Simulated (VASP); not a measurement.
# CeSb2Rh2 (I4/mmm) in VASP: a series of runs

The runs below take CeSb2Rh2 through single point, with PBE.

Everything below comes from runs of VASP 6.6.1. Logs are shortened: lines on timing, memory, paths and dates and some standing lists are left out, and cuts for length are marked.

### 1 The crystal as given

It takes space group I4/mmm (No. 139, tetragonal). Conventional cell: a = 4.457 Å, b = 4.457 Å, c = 10.107 Å, α = 90.00°, β = 90.00°, γ = 90.00°. Sb (site symmetry 4mm) is surrounded by 1 Sb at 2.53 Å and 4 Rh at 2.56 Å. Around Ce (site symmetry 4/mmm) lie 8 Rh at 3.37 Å and 10 Sb at 3.40 to 3.79 Å. Rh (site symmetry -4m2) has 4 Sb at 2.56 Å as nearest neighbours.

The cell was built by a generator and needn't be a form met in nature.

### 2 Single point, PBE

The input, INCAR:

```
  PREC = Accurate
  ENCUT = 520
  EDIFF = 1E-7
  ISMEAR = -1
  SIGMA = 0.1
  LREAL = False
  LASPH = True
  NELM = 60
  ALGO = Normal
  ISIF = 2
  LWAVE = False
  LCHARG = True
  GGA = PE
  LELF = True
  LVHAR = True
  NBANDS = 34
```

The input, KPOINTS:

```
Automatic mesh
0
Gamma
  5 5 5
```

The input, POSCAR:

```
CeSb2Rh2
1.0
    0.0000000000      4.4566460000      0.0000000000
    4.4566460000      0.0000000000      0.0000000000
    2.2283230000      2.2283230000     -5.0536540000
Sb Ce Rh
2 1 2
Direct
    0.3750000000      0.3750000000      0.2500000000
    0.6250000000      0.6250000000      0.7500000000
    0.0000000000      0.0000000000      0.0000000000
    0.7500000000      0.2500000000      0.5000000000
    0.2500000000      0.7500000000      0.5000000000
```

Potentials or basis: VASP PAW PBE potentials, release 64 (Sb, Ce, Rh_pv).

The run is started by

```console
> cat potpaw_PBE.64/Sb/POTCAR potpaw_PBE.64/Ce/POTCAR potpaw_PBE.64/Rh_pv/POTCAR > POTCAR
> mpirun -np 1 vasp_std > vasp.out
```

OUTCAR:

```text
PREC = Accurate
   ENCUT = 520
   EDIFF = 1E-7
   ISMEAR = -1
   LREAL = False
   LASPH = True
   NELM = 60
   ISIF = 2
   GGA = PE

 ion  position               nearest neighbor table
   1  0.375  0.375  0.250-   2 2.53   5 2.56   4 2.56   5 2.56   4 2.56   3 3.40   3 3.40   3 3.40
                             3 3.40
   2  0.625  0.625  0.750-   1 2.53   4 2.56   5 2.56   4 2.56   5 2.56   3 3.40   3 3.40   3 3.40
                             3 3.40
   3  0.000  0.000  0.000-   2 3.40   2 3.40   2 3.40   1 3.40   2 3.40   1 3.40   1 3.40   1 3.40

   4  0.750  0.250  0.500-   1 2.56   1 2.56   2 2.56   2 2.56   5 3.15   5 3.15   5 3.15   5 3.15

   5  0.250  0.750  0.500-   1 2.56   1 2.56   2 2.56   2 2.56   4 3.15   4 3.15   4 3.15   4 3.15

  LATTYP: Found a body centered tetragonal cell.
 ALAT       =     4.4566460000
 C/A-ratio  =     2.2679180711

  Lattice vectors:

 A1 = (  -2.2283230000,   2.2283230000,   5.0536540000)
 A2 = (   2.2283230000,  -2.2283230000,   5.0536540000)
 A3 = (   2.2283230000,   2.2283230000,  -5.0536540000)

Analysis of symmetry for initial positions (statically):
=====================================================================
 Subroutine PRICEL returns:
 Original cell was already a primitive cell.

 Routine SETGRP: Setting up the symmetry group for a
 body centered tetragonal supercell.

 Subroutine GETGRP returns: Found 16 space group operations
 (whereof 16 operations were pure point group operations)
 out of a pool of 16 trial point group operations.

The static configuration has the point symmetry D_4h.

Analysis of symmetry for dynamics (positions and initial velocities):
=====================================================================
 Subroutine PRICEL returns:
 Original cell was already a primitive cell.

 Routine SETGRP: Setting up the symmetry group for a
 body centered tetragonal supercell.

 Subroutine GETGRP returns: Found 16 space group operations
 (whereof 16 operations were pure point group operations)
 out of a pool of 16 trial point group operations.

The dynamic configuration has the point symmetry D_4h.

 Subroutine INISYM returns: Found 16 space group operations
 (whereof 16 operations are pure point group operations),
 and found     1 'primitive' translations

----------------------------------------------------------------------------------------

                                     Primitive cell

  volume of cell :     100.3741

  direct lattice vectors                    reciprocal lattice vectors
     0.000000000  4.456646000  0.000000000     0.000000000  0.224383987  0.098938313
     4.456646000  0.000000000  0.000000000     0.224383987  0.000000000  0.098938313
     2.228323000  2.228323000 -5.053654000     0.000000000  0.000000000 -0.197876626

  length of vectors
     4.456646000  4.456646000  5.955691860     0.245228391  0.245228391  0.197876626

  position of ions in fractional coordinates (direct lattice)
     0.375000000  0.375000000  0.250000000
     0.625000000  0.625000000  0.750000000
     0.000000000  0.000000000  0.000000000
     0.750000000  0.250000000  0.500000000
     0.250000000  0.750000000  0.500000000

  ion indices of the primitive-cell ions
   primitive index   ion index
                 1           1
                 2           2
                 3           3
                 4           4
                 5           5

----------------------------------------------------------------------------------------

 KPOINTS: Automatic mesh

Automatic generation of k-mesh.
 Grid dimensions read from file:
 generate k-points for:    5    5    5

 Generating k-lattice:

  Cartesian coordinates                     Fractional coordinates (reciprocal lattice)
     0.000000000  0.044876797  0.019787663     0.200000000  0.000000000  0.000000000
     0.044876797  0.000000000  0.019787663     0.000000000  0.200000000  0.000000000
     0.000000000  0.000000000 -0.039575325     0.000000000  0.000000000  0.200000000

  Length of vectors
     0.049045678  0.049045678  0.039575325

  Shift w.r.t. Gamma in fractional coordinates (k-lattice)
     0.000000000  0.000000000  0.000000000

 Subroutine IBZKPT returns following result:
 ===========================================

 Found     18 irreducible k-points:

 Following reciprocal coordinates:
            Coordinates               Weight
  0.000000  0.000000  0.000000      1.000000
  0.200000  0.000000  0.000000      8.000000
  0.400000  0.000000 -0.000000      8.000000
  0.200000  0.200000  0.000000      8.000000
  0.400000  0.200000 -0.000000     16.000000
 -0.400000  0.200000  0.000000     16.000000
[... 10 lines left out ...]
  0.000000  0.000000  0.400000      2.000000
 -0.200000  0.000000  0.400000      4.000000
   k-points           NKPTS =     18   k-points in BZ     NKDIM =     18   number of bands    NBANDS=     34
   number of dos      NEDOS =    301   number of ions     NIONS =      5
   total plane-waves  NPLWV =  62208
   dimension x,y,z NGX =    36 NGY =   36 NGZ =   48
   dimension x,y,z NGXF=    72 NGYF=   72 NGZF=   96
   ions per type =               2   1   2
   NGX,Y,Z   is equivalent  to a cutoff of  13.43, 13.43, 13.40 a.u.
   NGXF,Y,Z  is equivalent  to a cutoff of  26.86, 26.86, 26.80 a.u.
 SYSTEM =  unknown system
   PREC   = accura    normal or accurate (medium, high low for compatibility)
   ISTART =      0    job   : 0-new  1-cont  2-samecut
   ICHARG =      2    charge: 1-file 2-atom 10-const
   ISPIN  =      1    spin polarized calculation?
   LNONCOLLINEAR =      F non collinear calculations
   LSORBIT =      F    spin-orbit coupling
   LASPH  =      T    aspherical Exc in radial PAW
   ENCUT  =  520.0 eV  38.22 Ry    6.18 a.u.   8.29  8.29 11.07*2*pi/ulx,y,z
   NELM   =     60;   NELMIN=  2; NELMDL= -5     # of ELM steps
   EDIFF  = 0.1E-06   stopping-criterion for ELM
   LREAL  =      F    real-space projection
   EDIFFG = 0.1E-05   stopping-criterion for IOM
   NSW    =      0    number of steps for IOM
   IBRION =     -1    ionic relax: 0-MD 1-quasi-New 2-CG
   NFREE  =      0    steps in history (QN), initial steepest desc. (CG)
   ISIF   =      2    stress and relaxation
   ISYM   =      2    0-nonsym 1-usesym 2-fastsym
   POTIM  = 0.5000    time-step for ionic-motion
   TEBEG  =    0.0;   TEEND  =   0.0 temperature during run
   PSTRESS=    0.0 pullay stress
   NELECT =      52.0000    total number of electrons
   NUPDOWN=      -1.0000    fix difference up-down
   EMIN   =  10.00;   EMAX   =-10.00  energy-range for DOS
   EFERMI =   0.00;   METHOD = LEGACY
   ISMEAR =    -1;   SIGMA  =   0.10  broadening in eV -4-tet -1-fermi 0-gaus
   EFERMI_NEDOS =   21; number of points for ismear=-14 and -15
   IALGO  =     38    algorithm
   IMIX   =      4    mixing-type and parameters
     AMIX     =   0.40;   BMIX     =  1.00
     AMIX_MAG =   1.60;   BMIX_MAG =  1.00
  volume/ion in A,a.u.               =      20.07       135.47
  Fermi-wavevector in a.u.,A,eV,Ry     =   1.314827  2.484663 23.521352  1.728771
  Thomas-Fermi vector in A             =   2.445053
   LORBIT       =      0    0 simple, 1 ext, 2 COOP (PROOUT), +10 PAW based schemes
   GGA     = PE    functional components
   LHFCALC =     F    Hartree Fock is set to
   AEXX    =    0.0000 exact exchange contribution
   IVDW    =     0    specifies the selected vdW correction
   LEPSILON=     F    determine dielectric tensor
   LRPA    =     F    only Hartree local field effects (RPA)
 non-spin polarized calculation
  energy-cutoff  :      520.00
  volume of cell :      100.37
 maximum number of plane-waves:      2766
 NGX is ok and might be reduce to    36
   NGX = 17   NGY = 17   NGZ = 23

 number of electron      52.0000002 magnetization

 Free energy of the ion-electron system (eV)
  ---------------------------------------------------
  ext. energy  EPLUGINS =         0.00000000
  ---------------------------------------------------
  free energy    TOTEN  =       -31.46689979 eV

  energy without entropy =      -31.17834736  energy(sigma->0) =      -31.32262357

 E-fermi :  10.6437     XC(G=0): -11.7579

 val. band max:       10.6408726464   @ k =  -0.4000   0.0000   0.2000
 cond. band min:      10.6729019915   @ k =   0.4000   0.2000  -0.0000
 fundamental gap:      0.0320293452
 Fermi energy:        10.6436764754

 k-point     1 :       0.0000    0.0000    0.0000
  band No.  band energies     occupation
      1     -35.5959      2.00000
      2     -35.5959      2.00000
      3     -35.5253      2.00000
      4     -35.5253      2.00000
      5     -35.5069      2.00000
      6     -35.4886      2.00000
[... 26 lines left out ...]
     33      11.1269      0.01581
     34      12.3353      0.00000

 k-point     2 :       0.2000    0.0000    0.0000
  band No.  band energies     occupation
      1     -35.5902      2.00000
      2     -35.5891      2.00000
      3     -35.5331      2.00000
      4     -35.5320      2.00000
      5     -35.5052      2.00000
      6     -35.4904      2.00000
[... 26 lines left out ...]
     33      11.1441      0.01333
     34      11.5497      0.00023

 k-point     3 :       0.4000    0.0000   -0.0000
  band No.  band energies     occupation
      1     -35.5742      2.00000
      2     -35.5715      2.00000
      3     -35.5524      2.00000
      4     -35.5497      2.00000
      5     -35.5008      2.00000
      6     -35.4951      2.00000
[... 26 lines left out ...]
     33      11.5573      0.00022
     34      12.3617      0.00000
[... 482 lines left out ...]
 k-point    17 :       0.0000    0.0000    0.4000
  band No.  band energies     occupation
      1     -35.5959      2.00000
      2     -35.5959      2.00000
      3     -35.5253      2.00000
      4     -35.5253      2.00000
      5     -35.5072      2.00000
      6     -35.4885      2.00000
[... 26 lines left out ...]
     33      11.4036      0.00100
     34      12.3619      0.00000

 k-point    18 :      -0.2000    0.0000    0.4000
  band No.  band energies     occupation
      1     -35.5902      2.00000
      2     -35.5892      2.00000
      3     -35.5330      2.00000
      4     -35.5320      2.00000
      5     -35.5055      2.00000
      6     -35.4903      2.00000
[... 26 lines left out ...]
     33      12.0583      0.00000
     34      12.4833      0.00000

------------------------ aborting loop because EDIFF is reached ----------------------------------------

  FORCE on cell =-STRESS in cart. coord.  units (eV):
  Direction    XX          YY          ZZ          XY          YZ          ZX
  --------------------------------------------------------------------------------------
  -------------------------------------------------------------------------------------
  Total        4.8228946      4.8228946     13.5915837      0.0000000      0.0000000     -0.0000000
  in kB       76.9833088     76.9833088    216.9496062      0.0000000      0.0000000     -0.0000000
  external PRESSURE =     123.6387412 kB  Pullay stress =       0.0000000 kB

 VOLUME and BASIS-vectors are now :
 -----------------------------------------------------------------------------
  energy-cutoff  :      520.00
  volume of cell :      100.37
      direct lattice vectors                 reciprocal lattice vectors
     0.000000000  4.456646000  0.000000000     0.000000000  0.224383987  0.098938313
     4.456646000  0.000000000  0.000000000     0.224383987  0.000000000  0.098938313
     2.228323000  2.228323000 -5.053654000     0.000000000  0.000000000 -0.197876626

 POSITION                                       TOTAL-FORCE (eV/Angst)
 -----------------------------------------------------------------------------------
      2.22832      2.22832     -1.26341         0.000000      0.000000     -2.222724
      4.45665      4.45665     -3.79024        -0.000000     -0.000000      2.222724
      0.00000      0.00000      0.00000         0.000000     -0.000000     -0.000000
      2.22832      4.45665     -2.52683        -0.000000     -0.000000     -0.000000
      4.45665      2.22832     -2.52683         0.000000      0.000000      0.000000
 -----------------------------------------------------------------------------------
    total drift:                                0.000000      0.000000     -0.000000

  FREE ENERGIE OF THE ION-ELECTRON SYSTEM (eV)
  ---------------------------------------------------
  free  energy   TOTEN  =       -31.4668997901 eV

  energy  without entropy=      -31.1783473562  energy(sigma->0) =      -31.32262357
```

Run time: 2.4 min. Hardware: 1 thread of Intel Xeon Platinum 8259CL at 2.50GHz (Skylake/Cascade Lake), shared host; peak memory 0.28 GiB.

What came out:

```yaml
Free_energy: -31.4669 eV
Pressure: 12.4 GPa
Largest_force: 2.223 eV/Å
Band_gap_on_the_k_mesh: none (metal or under the smearing width)
```

Forces on the atoms (eV/Å):
```
Sb   0.000  0.000 -2.223
Sb   0.000  0.000  2.223
Ce   0.000  0.000  0.000
Rh   0.000  0.000  0.000
Rh   0.000  0.000  0.000
```

Levels at points of the mesh, in eV from the Fermi level:
```
           k point  band 23  band 24  band 25  band 26  band 27  band 28  band 29  band 30
(0.00, 0.00, 0.00)    -1.64    -1.55    -0.86    -0.50    -0.14    -0.14     0.39     0.42
```

Caveat: without U or exact exchange the f levels are misplaced, which can close gaps and shift moments and volumes; forces of over 1 eV/Å show positions far from the minimum, so gaps and moduli don't describe the material at rest.

### 3 Single point, PBE

The input, INCAR:

```
  PREC = Accurate
  ENCUT = 520
  EDIFF = 1E-6
  ISMEAR = -1
  SIGMA = 0.1
  LREAL = F
  LASPH = T
  NELM = 100
  ALGO = Normal
  ISIF = 2
  LWAVE = F
  LCHARG = T
  GGA = PE
  LELF = T
  LVHAR = T
  NBANDS = 34
```

The input, KPOINTS:

```
regular mesh
0
Gamma
  5 5 5
```

POSCAR is that of step 2.

Potentials or basis: VASP PAW PBE potentials, release 64 (Sb, Ce, Rh_pv).

The run is started by

```console
> cat potpaw_PBE.64/Sb/POTCAR potpaw_PBE.64/Ce/POTCAR potpaw_PBE.64/Rh_pv/POTCAR > POTCAR
> mpirun -np 1 vasp_std > vasp.out
```

Wall time 1.7 min (1 thread of Intel Xeon Platinum 8259CL at 2.50GHz (Skylake/Cascade Lake), shared host); peak memory 0.28 GiB.

The run converged. Its results:

| Quantity | Value |
| --- | --- |
| Free energy | -31.4669 eV |
| Pressure | 12.3 GPa |
| Largest force | 2.223 eV/Å |
| Band gap on the k mesh | none (metal or under the smearing width) |

Forces in eV/Å, atoms in the order of the input:
```
Sb   0.000  0.000 -2.223
Sb   0.000  0.000  2.223
Ce   0.000  0.000  0.000
Rh   0.000  0.000  0.000
Rh   0.000  0.000  0.000
```

Stress tensor (GPa, compression positive):
```
 7.65  0.00  0.00
 0.00  7.65  0.00
 0.00  0.00 21.66
```

Levels at points of the mesh, in eV from the Fermi level:
| k point | band 23 | band 24 | band 25 | band 26 | band 27 | band 28 | band 29 | band 30 |
| --- | --- | --- | --- | --- | --- | --- | --- | --- |
| (0.00, 0.00, 0.00) | -1.64 | -1.55 | -0.86 | -0.50 | -0.14 | -0.14 | 0.39 | 0.42 |

Caveat: without U or exact exchange the f levels are misplaced, which can close gaps and shift moments and volumes; forces of over 1 eV/Å show positions far from the minimum, so gaps and moduli don't describe the material at rest.

### 4 Single point, PBE

The input, INCAR:

```
ALGO = Normal
EDIFF = 1E-6
ENCUT = 520
GGA = PE
ISIF = 2
ISMEAR = -5
LASPH = True
LCHARG = False
LREAL = False
LWAVE = False
NBANDS = 34
NELM = 100
PREC = Accurate
SIGMA = 0.1
```

The input, KPOINTS:

```
k-points
0
Gamma
  5 5 5
```

POSCAR is that of step 3.

The run is started by

```console
> cat potpaw_PBE.64/Sb/POTCAR potpaw_PBE.64/Ce/POTCAR potpaw_PBE.64/Rh_pv/POTCAR > POTCAR
> mpirun -np 1 vasp_std > vasp.out
```

Run time: 2.1 min. Hardware: 1 thread of Intel Xeon Platinum 8259CL at 2.50GHz (Skylake/Cascade Lake), shared host; peak memory 0.28 GiB.

It converged, with:

```
Free energy            : -31.3264 eV
Pressure               : 11.9 GPa
Largest force          : 2.139 eV/Å
Band gap on the k mesh : none (metal or under the smearing width)
```

Forces in eV/Å, atoms in the order of the input:
```
Sb   0.000  0.000 -2.139
Sb   0.000  0.000  2.139
Ce   0.000  0.000  0.000
Rh   0.000  0.000  0.000
Rh   0.000  0.000  0.000
```

Stress tensor (GPa, compression positive):
```
 7.15  0.00  0.00
 0.00  7.15  0.00
 0.00  0.00 21.29
```

Levels at points of the mesh, in eV from the Fermi level:
| k point | band 23 | band 24 | band 25 | band 26 | band 27 | band 28 | band 29 | band 30 |
| --- | --- | --- | --- | --- | --- | --- | --- | --- |
| (0.00, 0.00, 0.00) | -1.61 | -1.51 | -0.81 | -0.46 | -0.19 | -0.19 | 0.33 | 0.34 |

Caveat: without U or exact exchange the f levels are misplaced, which can close gaps and shift moments and volumes; forces of over 1 eV/Å show positions far from the minimum, so gaps and moduli don't describe the material at rest; tetrahedron occupations give inexact forces and stress in metals. The run has no spin-orbit coupling, so splittings on Ce, Sb are missing.
